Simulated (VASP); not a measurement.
Write the native input for VASP 6.6.1 that does the following.

```yaml
Task: single point
Functional: PBEsol
Potentials_or_basis: VASP PAW PBE potentials, release 64 (P, B, O)
Cutoff: 520 eV
k_mesh: 5 × 5 × 1
Occupations: fermi-dirac, width 0.1 eV
Spin: no spin polarisation
Dipole_correction: no
Further_INCAR_settings: ALGO = Fast; EDIFF = 1e-06; NBANDS = 25
```

The structure of BPO4 lies in POSCAR:

```
BPO4
1.0
    4.4565040000      0.0000000000      0.0000000000
   -2.0333020000      3.8443030000      0.0000000000
    0.0000000000      0.0000000000     13.3366880000
P B O
1 1 4
Direct
    0.7567050000      0.1555600000      0.1538040000
    0.3974900000      0.4709710000      0.2237460000
    0.6361070000      0.3491830000      0.2274010000
    0.0856670000      0.1900420000      0.1884390000
    0.4922590000      0.7599190000      0.1521520000
    0.7989680000      0.3171720000      0.0471710000
```

The cell was built by a generator and needn't be a form met in nature.

These files were run (other wordings do the same):

INCAR

```
SYSTEM = BPO4
ALGO = Fast
EDIFF = 1E-6
ENCUT = 520
GGA = PS
ISIF = 2
ISMEAR = -1
LASPH = .True.
LCHARG = .True.
LELF = .True.
LREAL = .False.
LVHAR = .True.
LWAVE = .False.
NBANDS = 25
NELM = 100
PREC = Accurate
SIGMA = 0.1
```

KPOINTS

```
k-points
0
Gamma
  5 5 1
  0 0 0
```

Potentials or basis: VASP PAW PBE potentials, release 64 (P, B, O).

Command:

```bash
$ cat potpaw_PBE.64/P/POTCAR potpaw_PBE.64/B/POTCAR potpaw_PBE.64/O/POTCAR > POTCAR
$ mpirun -np 1 vasp_std > vasp.out
```

Results of the run:

* Largest force: 9.388 eV/Å
* Band gap on the k mesh: 1.45 eV, indirect (least direct gap 1.51 eV)

Caveat: the PAW data sets were made with another functional, which shifts forces and pressure a little.

Wall time 100 s on 1 thread of Intel(R) Xeon(R) Platinum 8488C (Sapphire Rapids), on a shared host, peak memory 0.35 GiB.
